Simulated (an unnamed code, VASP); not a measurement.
# AsP: VASP beside the unnamed code

One calculation is typed for both programs; each brings its own data sets. How far apart do they land? The cell is taken from a series of runs on this material, whose earlier steps may have relaxed, scaled, displaced or heated it; both programs get it as it stands.

Program: the unnamed code. Level of theory: plane waves, with VASP 6.6.1 beside it; HSE06. Results are calculated unless marked as measured.

### Step 1. The structure

The cell holds 4 atoms: 2 P and 2 As. Cell: a = 3.440 Å, b = 3.440 Å, c = 34.200 Å, α = 90.0°, β = 90.0°, γ = 120.0°. Vacuum lies along c.

Structure file:

```xyz
4
Lattice="3.4396 0.0000 0.0000 -1.7198 2.9788 0.0000 0.0000 0.0000 34.2000" Properties=species:S:1:pos:R:3
P     0.0000    1.9858   15.6584
P     0.0000    0.0000   19.8618
As    1.7198    0.9929   14.3382
As    1.7198    0.9929   18.5458
```

### Step 2. VASP: single point, HSE06

With cell and atoms fixed, the geometry can't cause a difference; cores, projectors, grids and the points listed under the comparison can.

Lines of VASP's logs that name or quote its potential files are left out.

The run reads the wave functions of an earlier VASP run, which isn't shown here.

INCAR

```
SYSTEM = AsP
PREC = Accurate
ENCUT = 400
EDIFF = 1E-06
NELM = 100
ISMEAR = 0
SIGMA = 0.01
LREAL = .FALSE.
ALGO = Normal
LHFCALC = .TRUE.
AEXX = 0.25
GGA = PE
HFSCREEN = 0.208
LASPH = .TRUE.
NBANDS = 16
PRECFOCK = Fast
LORBIT = 11
LWAVE = .FALSE.
LCHARG = .FALSE.
KPAR = 4
NCORE = 2
ISIF = 2
LDIPOL = .TRUE.
IDIPOL = 3
DIPOL = 0.5 0.5 0.5
LVHAR = .TRUE.
```

POSCAR

```
AsP
1.0
    3.4395743765      0.0000000000      0.0000000000
   -1.7197871883      2.9787587883      0.0000000000
    0.0000000000      0.0000000000     34.2000000000
P As
2 2
Direct
    0.3333333333      0.6666666667      0.4578477812
    0.0000000000      0.0000000000      0.5807533802
    0.6666666667      0.3333333333      0.4192466198
    0.6666666667      0.3333333333      0.5422745579
```

KPOINTS

```
Automatic mesh
0
Gamma
6 6 1
0 0 0
```

The projector-augmented-wave data sets are P and As (PBE family, release 64).

Run with:

```bash
> mpirun -np 8 vasp_std
```

Numbers of over 12 decimals in the logs are rounded to 6 here.

Output:

```text
[banner, memory and clock lines left out]
running    8 mpi-ranks, on    1 nodes
 distrk:  each k-point on    2 cores,    4 groups
 distr:  one band on    2 cores,    1 groups

 POSCAR found type information on POSCAR P As
 POSCAR found :  2 types and       4 ions
 LDA part: xc-table for (Slater+PW92), standard interpolation
 found WAVECAR, reading the header
 POSCAR, INCAR and KPOINTS ok, starting setup
 FFT: planning ... GRIDC
 FFT: planning ... GRID_SOFT
 FFT: planning ... GRID
 reading WAVECAR
 the WAVECAR file was read successfully
 initial charge from wavefunction
 entering main loop
       N       E                     dE             d eps       ncg     rms          rms(c)
DAV:   1    -0.237661380313E+02   -0.23766E+02   -0.93761E-01   264   0.651E+00    0.296E+00
DAV:   2    -0.237726388258E+02   -0.65008E-02   -0.45626E-02   288   0.113E+00    0.196E+00
DAV:   3    -0.237700305027E+02    0.26083E-02   -0.49604E-03   288   0.399E-01    0.115E+00
DAV:   4    -0.237692111402E+02    0.81936E-03   -0.10812E-03   296   0.188E-01    0.662E-01
DAV:   5    -0.237688562566E+02    0.35488E-03   -0.25325E-04   296   0.941E-02    0.374E-01
DAV:   6    -0.237687319486E+02    0.12431E-03   -0.11082E-04   296   0.600E-02    0.205E-01
DAV:   7    -0.237686781937E+02    0.53755E-04   -0.33265E-05   280   0.347E-02    0.115E-01
DAV:   8    -0.237686518890E+02    0.26305E-04   -0.17271E-05   304   0.251E-02    0.646E-02
DAV:   9    -0.237686401106E+02    0.11778E-04   -0.94957E-06   272   0.183E-02    0.359E-02
DAV:  10    -0.237686364285E+02    0.36821E-05   -0.51061E-06   256   0.136E-02    0.207E-02
DAV:  11    -0.237686366039E+02   -0.17535E-06   -0.33636E-06   264   0.110E-02
   1 F= -.23768637E+02 E0= -.23768637E+02  d E =-.152365E-58
```

Hardware: 8 MPI ranks of Intel Xeon Platinum 8488C (Sapphire Rapids), shared host.

Parts of OUTCAR (step 2):

```text
ion  position               nearest neighbor table
   1  0.333  0.667  0.458-   3 2.38   3 2.38   3 2.38
   2  0.000  0.000  0.581-   4 2.38   4 2.38   4 2.38
   3  0.667  0.333  0.419-   1 2.38   1 2.38   1 2.38
   4  0.667  0.333  0.542-   2 2.38   2 2.38   2 2.38

  LATTYP: Found a hexagonal cell.
 ALAT       =     3.4395743765
 C/A-ratio  =     9.9430907015

 Subroutine GETGRP returns: Found  6 space group operations
 (whereof  6 operations were pure point group operations)

The static configuration has the point symmetry C_3v.

 Found      7 irreducible k-points:

   k-points           NKPTS =      7   k-points in BZ     NKDIM =     36   number of bands    NBANDS=     16

   dimension x,y,z NGX =    24 NGY =   24 NGZ =  224
   dimension x,y,z NGXF=    48 NGYF=   48 NGZF=  448

   ENCUT  =  400.0 eV  29.40 Ry    5.42 a.u.   5.61  5.61 55.77*2*pi/ulx,y,z

   NELECT =      20.0000    total number of electrons

 k-points in reciprocal lattice and weights: Automatic mesh
   0.00000000  0.00000000  0.00000000       0.028
   0.16666667  0.00000000  0.00000000       0.167
   0.33333333 -0.00000000  0.00000000       0.167
   0.50000000  0.00000000  0.00000000       0.083
   0.16666667  0.16666667  0.00000000       0.167
   0.33333333  0.16666667  0.00000000       0.333
   0.33333333  0.33333333  0.00000000       0.056

  exchange ACFDT corr.  =         0.00000000  see jH, gK, PRB 81, 115126

 dipolmoment           0.000000      0.000000      0.067533 electrons x Angstroem

 average (electrostatic) potential at core
       1 -88.3130       2 -87.7833       3 -54.1206       4 -53.6536

 E-fermi :  -2.7919

 k-point     1 :       0.0000    0.0000    0.0000
  band No.  band energies     occupation
    ...
      6      -4.0559      2.00000
      7      -4.0559      2.00000
      8      -3.5673      2.00000
      9      -3.5673      2.00000
     10      -2.9044      2.00000
     11      -0.2929      0.00000
     12       0.4128      0.00000
     13       0.5661      0.00000
     14       0.5661      0.00000
     15       1.0782      0.00000
    ...

 k-point     2 :       0.1667    0.0000    0.0000
  band No.  band energies     occupation
    ...
      6      -6.1339      2.00000
      7      -4.8529      2.00000
      8      -4.8400      2.00000
      9      -4.3404      2.00000
     10      -2.9222      2.00000
     11      -0.6211      0.00000
     12      -0.0528      0.00000
     13       1.3416      0.00000
     14       1.7658      0.00000
     15       1.9375      0.00000
    ...

 k-point     3 :       0.3333   -0.0000    0.0000
  band No.  band energies     occupation
    ...
      6      -7.5305      2.00000
      7      -5.8808      2.00000
      8      -5.3753      2.00000
      9      -4.8236      2.00000
     10      -4.0680      2.00000
     11      -1.6752      0.00000
     12      -0.6406      0.00000
     13       0.8477      0.00000
     14       1.5886      0.00000
     15       1.6554      0.00000
    ...

  Total       -0.2876421     -0.2876421     -0.6263706      0.0000000      0.0000000      0.0000000
  in kB       -1.3152153     -1.3152153     -2.8640182      0.0000000      0.0000000      0.0000000
  external PRESSURE =      -1.8314829 kB  Pullay stress =       0.0000000 kB

  energy-cutoff  :      400.00
  volume of cell :      350.40
      direct lattice vectors                 reciprocal lattice vectors
     3.439574376  0.000000000  0.000000000     0.290733646  0.167855149  0.000000000
    -1.719787188  2.978758788  0.000000000     0.000000000  0.335710298  0.000000000
     0.000000000  0.000000000 34.200000000     0.000000000  0.000000000  0.029239766

 POSITION                                       TOTAL-FORCE (eV/Angst)
 -----------------------------------------------------------------------------------
     -0.00000      1.98584     15.65839         0.000000     -0.000000     -0.620810
      0.00000      0.00000     19.86177        -0.000000      0.000000     -0.432990
      1.71979      0.99292     14.33823        -0.000000     -0.000000      0.432879
      1.71979      0.99292     18.54579        -0.000000      0.000000      0.620921
 -----------------------------------------------------------------------------------
    total drift:                                0.000001     -0.000000     -0.002158

  FREE ENERGIE OF THE ION-ELECTRON SYSTEM (eV)
  ---------------------------------------------------
  free  energy   TOTEN  =       -23.7686366039 eV

  energy  without entropy=      -23.7686366039  energy(sigma->0) =      -23.76863660

 vacuum level on the upper side and lower side of the slab         3.043         1.851

 total charge
# of ion       s       p       d       tot
------------------------------------------
    1        1.110   1.328   0.000   2.437
    2        1.105   1.335   0.000   2.440
    3        1.303   1.417   0.060   2.780
    4        1.305   1.416   0.063   2.783
--------------------------------------------------
tot          4.822   5.496   0.122  10.440

[... 3 further parts left out ...]
```

### Step 3. The unnamed code: single point, HSE06

The unnamed code runs on its PAW soft_1 files.

The same cell, functional and mesh now go to the unnamed code, which takes its cutoff from its data sets.

input.yaml

```yaml
crystal:
  lattice:
    - [3.4395743765, 0.0, 0.0]
    - [-1.7197871883, 2.9787587883, 0.0]
    - [0.0, 0.0, 34.2]
  atoms:
    - { symbol: P, position: [0.3333333333, 0.6666666667, 0.4578477812] }
    - { symbol: As, position: [0.6666666667, 0.3333333333, 0.4192466198] }
    - { symbol: P, position: [0.0, 0.0, 0.5807533802] }
    - { symbol: As, position: [0.6666666667, 0.3333333333, 0.5422745579] }
  periodic: [true, true, false]
kpoints:
  mp_grid: { grid: [6, 6, 1] }
  band_path:
    path:
      - [0.0, 0.0, 0.0]
      - [0.5, 0.0, 0.0]
      - [0.3333333333, 0.3333333333, 0.0]
      - [0.0666666667, 0.0666666667, 0.0]
      - [0.35, 0.0, 0.0]
      - [0.25, 0.0, 0.0]
    npoints: 1
hamiltonian:
  xc: hse06
  pseudopotentials: { kind: paw, paw: { folder: soft_1 } }
scf:
  occupations: { method: fixed }
  n_extra_bands: 5
output:
  eigenvalues: true
```

Run with:

```bash
> dft run input.yaml --threads 4 --pin off --max-ram 17510MiB --backend cpu --events-out ev --progress --plain --runs-dir out
```

Output:

```text
scf.n_extra_bands = 5 over 20 filled bands (N_el = 40.0): the run solves 25 bands
Engine: dft, aarch64-unknown-linux-gnu
Pseudopotentials: kind: paw
Pseudopotential: P, paw, valence charge 5, recommended cutoff 420 eV (normal), soft_1/P.paw
Pseudopotential: As, paw, valence charge 15, recommended cutoff 420 eV (normal), soft_1/As.paw
Functional definition: HSE06
  parameter a = 0.25
  parameter omega = 0.11/bohr
  exchange = pbe_x - a*pbe_x_sr(omega) + a*exact_x_sr(omega)
  correlation = pbe_c
davidson cushion auto → on  (no smearing: the cushion is to keep the highest requested band from converging to the state above it; pin scf.eigensolver.cushion to override)
Crystal: 4 atoms, lattice volume = 350.402 Å³
Basis set: ecut = 420 eV, 6823 PW (Γ)
Bands: 25, of which v1, the nominal top of the filled ones, is band 20 counted from 1 (19 counted from 0)
Symmetry: 6 space group operations
Space group: P3m1 (ITA 156), of the structure as read, at distance tolerance 7.0e-5 Å
k-points: 7 of 36 (time reversal used)
Non-local potential: P, projectors of the file, l = 0: 2, l = 1: 2, l = 2: 1
Non-local potential: As, projectors of the file, l = 0: 2, l = 1: 2, l = 2: 3, l = 3: 1
PAW form: soft (Blöchl's): semilocal exchange-correlation on the pseudo side does not see the compensation charge
PAW frozen core: P, regenerated for the run's functional, and the local potential with it (the file was generated under x = pbe(κ = 0.804, μ = 0.219515), c = pbe(β = 0.066725))
PAW frozen core: As, regenerated for the run's functional, and the local potential with it (the file was generated under x = pbe(κ = 0.804, μ = 0.219515), c = pbe(β = 0.066725))
PAW one-centre angular grid: P, 110 points (default); XC on 64 Gauss nodes
PAW one-centre angular grid: As, 590 points (default); XC on 64 Gauss nodes
Initial density: superposition of atomic densities (neutral atoms: chi_scale 0, normalization atom)
Initial wavefunctions: pseudopotential atomic-orbital guess
Functional: x = pbe(κ = 0.804, μ = 0.219515), c = pbe(β = 0.066725), warm-up for x = pbe(κ = 0.804, μ = 0.219515) + 0.25 (exact − pbe) at short range (hse, ω = 0.207870 Å⁻¹), c = pbe(β = 0.066725); HSE06 as pw.x's `hse` composes it (authors' and Libxc's form: `xc: wpbeh`)
iter 1 solved again at ethr=3.31e-3 eV; its pass at ethr=1.00e-1 eV (dr2=1.32e0 eV) is discarded
SCF iter   1: F=—  HF=-11223.489859 eV  |F-HF|=—  |Δ(HF+E_count)|=         —  Δρ=1.65e-2  dr2=1.29e0  ethr=3.31e-3  ⟨swp⟩=5.0  Hψ=1051  notcnv=0
preconditioner: auto → none  [insulator: Δε(μ)=0.836 eV  Ē_g=8.903 eV  n_scr=20 (ndim 8)  ℏωp=8.9 eV  f_vac=0.716]
SCF iter   2: F=—  HF=-11224.758243 eV  |F-HF|=—  |Δ(HF+E_count)|=    1.27e0  Δρ=1.82e-2  dr2=4.10e1  ethr=3.22e-3  ⟨swp⟩=7.3  Hψ=544  notcnv=0  defer=10  recentre
SCF iter   3: F=—  HF=-11223.496726 eV  |F-HF|=—  |Δ(HF+E_count)|=    1.26e0  Δρ=1.39e-2  dr2=1.54e0  ethr=3.22e-3  ⟨swp⟩=5.1  Hψ=487  notcnv=0
SCF iter   4: F=—  HF=-11223.392974 eV  |F-HF|=—  |Δ(HF+E_count)|=   1.04e-1  Δρ=1.07e-2  dr2=6.25e-1  ethr=3.22e-3  ⟨swp⟩=2.0  Hψ=385  notcnv=0
iter 5 solved again at ethr=1.10e-4 eV; its pass at ethr=1.56e-3 eV (dr2=4.40e-2 eV) is discarded
SCF iter   5: F=—  HF=-11223.321120 eV  |F-HF|=—  |Δ(HF+E_count)|=   7.19e-2  Δρ=4.33e-3  dr2=4.35e-2  ethr=1.10e-4  ⟨swp⟩=3.3  Hψ=813  notcnv=0
SCF iter   6: F=—  HF=-11223.316538 eV  |F-HF|=—  |Δ(HF+E_count)|=   4.58e-3  Δρ=1.08e-3  dr2=3.80e-3  ethr=1.09e-4  ⟨swp⟩=2.0  Hψ=385  notcnv=0
SCF iter   7: F=—  HF=-11223.317966 eV  |F-HF|=—  |Δ(HF+E_count)|=   1.43e-3  Δρ=4.96e-4  dr2=1.04e-2  ethr=9.50e-6  ⟨swp⟩=4.0  Hψ=494  notcnv=0
SCF iter   8: F=—  HF=-11223.317918 eV  |F-HF|=—  |Δ(HF+E_count)|=   4.72e-5  Δρ=4.17e-4  dr2=1.09e-2  ethr=9.50e-6  ⟨swp⟩=3.0  Hψ=419  notcnv=0
[...]
SCF 1 stopped early in 10 iterations: F = -11223.316550 eV  dr2 = 1.40e-5
  greatest PAW one-centre occupation: 0.999 electrons in one spin orbital (limit 2), on the As atom at site 3 (counted from 0), in its partial waves of l = 2
Initial density: handed on by an earlier stage of this run
Initial wavefunctions: those handed on with the density
Functional: x = pbe(κ = 0.804, μ = 0.219515) + 0.25 (exact − pbe) at short range (hse, ω = 0.207870 Å⁻¹), c = pbe(β = 0.066725); HSE06 as pw.x's `hse` composes it (authors' and Libxc's form: `xc: wpbeh`)
Exchange kernel: α = 0.2500, screened, ω = 0.2079 Å⁻¹, Wigner–Seitz truncation, v(0) = 1045.8568 eV·Å³, q-mesh 6×6×1, nearest image of the exchange supercell L = 20.64 Å, pair-density grid 15×15×135, without the augmentation charges, whose exchange is taken in its separable form by FFT convolution over the k-point mesh (sized by the pseudopotential files, 20×20×240 at the most), smooth part of the exact exchange by density-matrix convolution
Frozen-core exchange: fock
[...]
preconditioner: auto → none  [insulator: Δε(μ)=1.212 eV  Ē_g=10.142 eV  n_scr=20 (ndim 8)  ℏωp=8.9 eV  f_vac=0.721]
[...]
SCF iter   4: F=—  HF=-11226.426008 eV  |F-HF|=—  |Δ(HF+E_count)|=   1.21e-2  Δρ=4.59e-4  dr2=2.25e-3  ethr=3.51e-7  ⟨swp⟩=6.0  Hψ=791  notcnv=0
SCF iter   5: F=—  HF=-11226.425957 eV  |F-HF|=—  |Δ(HF+E_count)|=   5.04e-5  Δρ=2.91e-4  dr2=2.65e-3  ethr=3.51e-7  ⟨swp⟩=5.0  Hψ=682  notcnv=0
SCF iter   6: F=—  HF=-11226.425625 eV  |F-HF|=—  |Δ(HF+E_count)|=   3.32e-4  Δρ=1.25e-4  dr2=4.78e-4  ethr=3.51e-7  ⟨swp⟩=4.6  Hψ=496  notcnv=0
SCF iter   7: F=—  HF=-11226.425560 eV  |F-HF|=—  |Δ(HF+E_count)|=   6.50e-5  Δρ=2.90e-5  dr2=6.01e-5  ethr=3.51e-7  ⟨swp⟩=4.0  Hψ=456  notcnv=0
SCF iter   8: F=—  HF=-11226.425840 eV  |F-HF|=—  |Δ(HF+E_count)|=   2.80e-4  Δρ=6.26e-5  dr2=2.56e-5  ethr=5.82e-8  ⟨swp⟩=5.0  Hψ=582  notcnv=0
SCF iter   9: F=-11226.425834 eV  HF=-11226.425835 eV  |F-HF|=4.66e-7  |Δ(HF+E_count)|=   5.69e-6  Δρ=7.85e-6  dr2=2.08e-6  ethr=5.82e-8  ⟨swp⟩=3.0  Hψ=426  notcnv=0
SCF 2 stopped early in 9 iterations: F = -11226.425834 eV  dr2 = 2.08e-6
hybrid outer 1: dexx = +1.435e-2 eV, tail = 9.41e-5 eV
Exchange kernel: α = 0.2500, screened, ω = 0.2079 Å⁻¹, Wigner–Seitz truncation, v(0) = 1045.8568 eV·Å³, q-mesh 6×6×1, nearest image of the exchange supercell L = 20.64 Å, pair-density grid 15×15×135, without the augmentation charges, whose exchange is taken in its separable form by FFT convolution over the k-point mesh (sized by the pseudopotential files, 20×20×240 at the most), smooth part of the exact exchange by density-matrix convolution
Frozen-core exchange: fock
SCF iter   1: F=—  HF=-11226.426321 eV  |F-HF|=—  |Δ(HF+E_count)|=         —  Δρ=2.74e-5  dr2=7.13e-6  ethr=1.18e-6  ⟨swp⟩=3.0  Hψ=392  notcnv=0
preconditioner: auto → none  [insulator: Δε(μ)=1.221 eV  Ē_g=10.161 eV  n_scr=20 (ndim 8)  ℏωp=8.9 eV  f_vac=0.721]
SCF iter   2: F=—  HF=-11226.426323 eV  |F-HF|=—  |Δ(HF+E_count)|=   1.93e-6  Δρ=1.11e-5  dr2=8.24e-7  ethr=1.37e-8  ⟨swp⟩=4.1  Hψ=657  notcnv=0
SCF iter   3: F=—  HF=-11226.426324 eV  |F-HF|=—  |Δ(HF+E_count)|=   8.47e-7  Δρ=7.82e-6  dr2=2.62e-7  ethr=1.68e-9  ⟨swp⟩=5.0  Hψ=498  notcnv=0  defer=1
SCF iter   4: F=-11226.426323 eV  HF=-11226.426324 eV  |F-HF|=1.59e-8  |Δ(HF+E_count)|=   3.41e-8  Δρ=2.77e-6  dr2=3.20e-8  ethr=5.45e-10  ⟨swp⟩=3.1  Hψ=417  notcnv=0
SCF 3 converged in 4 iterations: F = -11226.426323 eV  dr2 = 3.20e-8
hybrid outer 2: dexx = +1.312e-6 eV, tail = 1.01e-7 eV, Δε = 3.10e-3 eV (about 1.77e-4 eV left of the loop's levels)
NSCF: frozen V_eff on 6 k-points
hybrid SCF converged: 2 outer / 13 inner (+10 warm-up), last move |dexx| = 1.31e-6 eV, tail = 1.01e-7 eV
Stability not checked: this state was not tested for a lower state beside it, because the functional holds exact exchange (a hybrid, or Hartree-Fock), whose exchange loop this test does not read (fock_operator; see scf.lower_state_search)
Free energy (F): -11226.426324 eV
Frozen-core exchange: fock
Harris-Foulkes:  -11226.426324 eV  (|F-HF|=1.59e-8)
Internal energy: -11226.426324 eV  (E = F + TS)
E sigma→0 (E₀):  -11226.426324 eV
Fermi energy:    -5.372788 eV
--- Per-component energies (eV) ---
  E_band       = -1135.117381
  E_kinetic    = 325.977272
  E_local      = -89228.475317  (includes V_loc(G=0)·N_el)
  E_nonlocal   = -724.510692
  E_hartree    = 44546.722455
  E_xc         = -230.462249
  E_vxc        = -215.514922  (∫ρ·V_xc dr)
  E_exx        = -137.901666  (= α·E_x^exact, valence–valence)
  E_paw        = -5058.612843  (= ΣΔE_a)
  E_vpaw       = -110.232931  (= ΣTr[D̂ρ^β])
  E_aug_tail   = -0.000012  (compensation charges beyond the density's cutoff)
  E_ewald      = 39282.508506
  E_core_change = -1.671777  (= ΣΔE_core)
  E_smearing   = -0.000000  (= −TS)
  E_closure    = -0.000000  (closes the sum)
  Σ components = -11226.426324   (vs F -11226.426324, Δ=1.82e-12)
--- Band table (eV; the first three rows and the last of 7) ---
  k-point 0: bands = [... 16 lower, -6.5223, -6.0309, -6.0309, -5.3728, -2.7672, -2.0507, -1.8997, -1.8997, ... 1 higher]
  k-point 1: bands = [... 16 lower, -7.3269, -7.3085, -6.8061, -5.3884, -3.0925, -2.5216, -1.1237, -0.7444, ... 1 higher]
  k-point 2: bands = [... 16 lower, -8.3518, -7.8434, -7.2954, -6.5355, -4.1506, -3.1109, -1.6304, -0.8838, ... 1 higher]
  k-point 6: bands = [... 16 lower, -9.0152, -8.7282, -8.1193, -7.8326, -3.8849, -3.1992, -0.9192, -0.4358, ... 1 higher]
  the weakly bound empty levels are not read free of the cell's end (exact_exchange)
```

Run time: 1.8 min. Hardware: 4 threads of Arm Neoverse V1, shared host; peak memory 4.5 GiB.

### Step 4. Side by side

Known differences besides the potentials themselves: exact exchange at q = 0 is treated differently, which shows on coarse meshes; VASP keeps PBE cores, the unnamed code makes them for the functional; fixed occupations in the unnamed code, narrow Gaussian smearing in VASP; the unnamed code cuts the interaction across the vacuum, VASP repeats the sheet with a dipole correction (LDIPOL); the data sets hold 40 valence electrons in the unnamed code (on its PAW soft_1 files) and 20 in VASP; the cutoff is 420 eV in the unnamed code and 400 eV in VASP; VASP takes a coarser grid for exact exchange (PRECFOCK = Fast). Total energies have different zeros and are not compared.

Compared:

```csv
quantity,unnamed code,VASP,difference
gap on the k mesh (eV),1.222,1.229,-0.007
```

A gap on the mesh is an upper bound, since the band edges may lie between its points. Where the cell holds vacuum, a pressure given here is an average over it and none of the material.

### Step 5. Results

```yaml
difference_in_gap_on_the_k_mesh_single_point_hse06: -0.0071 eV
```

**Reading.** The difference in gap on the k mesh is -0.0071 eV (single point, HSE06), within the 0.08 eV picked in this series as the mark of a large difference. The data sets hold unlike numbers of valence electrons (40 in the unnamed code and 20 in VASP), so part of the differences may come from the potentials. Such differences can come from data sets, numerical settings and the points named under the comparisons, not from the functional's error against experiment.

[Lines on the potential files, build, host, timing and source positions are cut from VASP's logs without a mark.]

[Logs are printed without paths, hosts, clocks, repeated set-up lines and the standing remarks that a program may print on its own settings, such as how far it seeks lower states.]

[Hosts, paths, dates, database ids (printed as entryN), source tags and the programs' standing remarks are cut or masked in the printed files.]

[VASP runs that did not converge can be left out without a line of their own.]
